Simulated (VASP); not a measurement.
Li2O (antifluorite):

```yaml
crystal:
  lattice:
    - [0.00000, 2.31000, 2.31000]
    - [2.31000, 0.00000, 2.31000]
    - [2.31000, 2.31000, 0.00000]
  atoms:
    - { symbol: Li, position: [0.25000, 0.25000, 0.25000] }
    - { symbol: Li, position: [0.75000, 0.75000, 0.75000] }
    - { symbol: O, position: [0.00000, 0.00000, 0.00000] }
```

The lowest empty band near X, direction across the valley's axis, from PBE with spin-orbit coupling in VASP (PAW); its two spin partners are averaged. The gap over the points computed is 4.96 eV, and the next band on that side lies 8.55 eV away at the edge.

Settings: 520 eV cut-off, 9×9×9 Γ-centred mesh, Gaussian smearing of 0.050 eV, potentials Li_sv O.

```json
[
 {"distance from the edge in k (1/Å)": "0.025", "distance in energy (meV)": "5.5"},
 {"distance from the edge in k (1/Å)": "0.035", "distance in energy (meV)": "10.8"},
 {"distance from the edge in k (1/Å)": "0.050", "distance in energy (meV)": "21.9"},
 {"distance from the edge in k (1/Å)": "0.070", "distance in energy (meV)": "42.8"}
]
```

Task: Fit E(1 + αE) = ħ²k²/2m* (ħ²/2m0 = 3.810 eV Å²) and predict the row at 0.095 1/Å.

Result: The rows don't resolve α, so a parabola serves: the electron mass is m* = 0.436 m0, and so 78.9 meV. The run gave 78.4 meV, -0.5 meV from the fit.

Left out are points under 3 meV from the edge, since the levels carry 0.1 meV, and points farther than half the way to the next band.

The compound is Li2O in the antifluorite structure. The cell was not relaxed at this level.
